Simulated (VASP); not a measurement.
Calculation: RPBE GGA, VASP's PBE PAW potentials (set 64) (plane waves; VASP).

Input for VASP

KPOINTS:
```
k-points along high-symmetry lines
15
Line-mode
Reciprocal
  0.000000   0.000000   0.000000 ! GAMMA
  0.500000   0.000000   0.500000 ! X

  0.500000   0.000000   0.500000 ! X
  0.625000   0.250000   0.625000 ! U

  0.375000   0.375000   0.750000 ! K
  0.000000   0.000000   0.000000 ! GAMMA

  0.000000   0.000000   0.000000 ! GAMMA
  0.500000   0.500000   0.500000 ! L

  0.500000   0.500000   0.500000 ! L
  0.500000   0.250000   0.750000 ! W

  0.500000   0.250000   0.750000 ! W
  0.500000   0.000000   0.500000 ! X
```

### INCAR
```
! general
SYSTEM  = Sn
PREC    = Accurate
ENCUT   = 520
LREAL   = F
LASPH   = T
ICHARG  = 11

! electronic loop
EDIFF   = 1E-7
NELM    = 100
ALGO    = Normal
LMAXMIX = 4

! smearing
ISMEAR  = 0
SIGMA   = 0.05

! functional
GGA     = RP

! output
LWAVE   = F
LCHARG  = F
LORBIT  = 11
```

**POSCAR**
```
Sn
1
    0.0000000000     3.3645592340     3.3645592340
    3.3645592340     0.0000000000     3.3645592340
    3.3645592340     3.3645592340     0.0000000000
Sn
2
Direct
  0.0000000000   0.0000000000   0.0000000000
  0.2500000000   0.2500000000   0.2500000000
```

POTCAR, in this order: Sn_d (PBE.64 set). Program: vasp_std. Read from the step before: CHGCAR.

The resulting files:

File OUTCAR:
```
 ion  position               nearest neighbor table
   1  0.000  0.000  0.000-   2 2.91   2 2.91   2 2.91   2 2.91
   2  0.250  0.250  0.250-   1 2.91   1 2.91   1 2.91   1 2.91
  LATTYP: Found a face centered cubic cell.
 ALAT       =     6.7291184680
 Subroutine PRICEL returns:
 Original cell was already a primitive cell.
 Subroutine GETGRP returns: Found 48 space group operations
The static configuration has the point symmetry T_d .
 The point group associated with its full space group is O_h .
The dynamic configuration has the point symmetry T_d .
 Subroutine INISYM returns: Found 48 space group operations
   k-points           NKPTS =     90   k-points in BZ     NKDIM =     90   number of bands    NBANDS=     18
   number of dos      NEDOS =    301   number of ions     NIONS =      2
   total plane-waves  NPLWV =  46656
   dimension x,y,z NGX =    36 NGY =   36 NGZ =   36
   dimension x,y,z NGXF=    72 NGYF=   72 NGZF=   72
   ions per type =               2
   PREC   = accura    normal or accurate (medium, high low for compatibility)
   ISTART =      0    job   : 0-new  1-cont  2-samecut
   ICHARG =     11    charge: 1-file 2-atom 10-const
   ISPIN  =      1    spin polarized calculation?
   LNONCOLLINEAR =      F non collinear calculations
   LSORBIT =      F    spin-orbit coupling
   INIWAV =      1    electr: 0-lowe 1-rand  2-diag
...
```

File OSZICAR:
```
       N       E                     dE             d eps       ncg     rms          rms(c)
DAV:   1     0.205563548220E+03    0.20556E+03   -0.14960E+04  3246   0.213E+03
DAV:   2     0.140885857267E+02   -0.19147E+03   -0.18943E+03  3260   0.433E+02
DAV:   3    -0.513726186395E+01   -0.19226E+02   -0.19008E+02  3640   0.145E+02
DAV:   4    -0.579470394019E+01   -0.65744E+00   -0.65280E+00  3558   0.287E+01
DAV:   5    -0.582285326459E+01   -0.28149E-01   -0.28136E-01  4428   0.555E+00
DAV:   6    -0.582359793187E+01   -0.74467E-03   -0.74465E-03  3794   0.736E-01
DAV:   7    -0.582363902797E+01   -0.41096E-04   -0.41097E-04  4612   0.149E-01
DAV:   8    -0.582363978046E+01   -0.75250E-06   -0.75244E-06  3868   0.200E-02
DAV:   9    -0.582363979151E+01   -0.11045E-07   -0.11376E-07  2338   0.326E-03
   1 F= -.58236398E+01 E0= -.58215392E+01  d E =-.420121E-02
```

**OUTCAR**
```
 val. band max:        4.7126990039   @ k =   0.0536   0.0536   0.1071

 cond. band min:       4.7364898575   @ k =   0.3214   0.3214   0.3214



 k-point     1 :       0.0000    0.0000    0.0000
  band No.  band energies     occupation
      1     -16.8665      2.00000
      2     -16.8665      2.00000
      3     -16.8665      2.00000
      4     -16.8219      2.00000
      5     -16.8219      2.00000
      6     -16.5931      2.00000
      7     -16.5931      2.00000
      8     -16.5917      2.00000
      9     -16.5917      2.00000
     10     -16.5917      2.00000
     11      -5.2109      2.00000
     12       3.3933      2.00000
     13       4.7664      0.33306
     14       4.7664      0.33306
     15       4.7664      0.33305
     16       6.8299      0.00000
     17       6.8299      0.00000
     18       6.8299      0.00000

 k-point     2 :       0.0357    0.0000    0.0357
  band No.  band energies     occupation
      1     -16.8672      2.00000
      2     -16.8670      2.00000
      3     -16.8670      2.00000
      4     -16.8212      2.00000
      5     -16.8197      2.00000
      6     -16.6022      2.00000
      7     -16.5938      2.00000
      8     -16.5909      2.00000
      9     -16.5909      2.00000
     10     -16.5843      2.00000
     11      -5.1962      2.00000
     12       3.2243      2.00000
     13       4.6976      1.67141
     14       4.6976      1.67141
     15       4.9299      0.00000
     16       6.7857      0.00000
     17       6.9178      0.00000
     18       6.9178      0.00000

 k-point     3 :       0.0714    0.0000    0.0714
  band No.  band energies     occupation
      1     -16.8689      2.00000
      2     -16.8687      2.00000
      3     -16.8687      2.00000
      4     -16.8190      2.00000
      5     -16.8136      2.00000
      6     -16.6136      2.00000
      7     -16.5959      2.00000
      8     -16.5887      2.00000
      9     -16.5887      2.00000
     10     -16.5780      2.00000
...
```

The density is held fixed in this step, so its total energy and stress have no physical meaning. Unless said otherwise, spin-orbit coupling is left out, though it shifts the bands of the heavy elements here.

The compound is Sn in the diamond structure, grey tin, stable below 13 °C. It was relaxed first, which changed the volume by +12 %. It has no gap at this level: the valence and conduction bands touch at Γ, in the threefold level at 4.7664 eV. The "val. band max" and "cond. band min" in the log are only the nearest levels below and above the Fermi level on this path, not the edges of a gap.
